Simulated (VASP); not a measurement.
Na$_{2}$S (antifluorite), at 1.04 of the tabulated volume:

```xyz
3
Lattice="0.0000 3.3130 3.3130 3.3130 0.0000 3.3130 3.3130 3.3130 0.0000" Properties=species:S:1:pos:R:3 pbc="T T T"
Na     1.6565     1.6565     1.6565
Na     4.9695     4.9695     4.9695
S      0.0000     0.0000     0.0000
```

The lowest empty band near Γ, direction [110], from mBJ (TB09) with spin-orbit coupling in VASP (PAW); its two spin partners are averaged. The gap over the points computed is 4.79 eV, and the next band on that side lies 4.45 eV away at the edge.

Settings: 400 eV cut-off, 7×7×7 Γ-centred mesh, Gaussian smearing of 0.050 eV, potentials Na_pv S.

```csv
distance from the edge in k (1/Å),distance in energy (meV)
0.025,5.3
0.035,10.4
0.050,21.3
0.070,41.6
```

Task: Fit E(1 + αE) = ħ²k²/2m* (ħ²/2m0 = 3.810 eV Å²) and predict the row at 0.095 1/Å.

Result: The rows don't resolve α, so a parabola serves: the electron mass is m* = 0.448 m0, and so 76.7 meV. The run gave 75.9 meV, -0.8 meV from the fit.

Left out are points under 3 meV from the edge, since the levels carry 0.1 meV, and points farther than half the way to the next band.

The compound is Na2S in the antifluorite structure. The cell was not relaxed at this level.
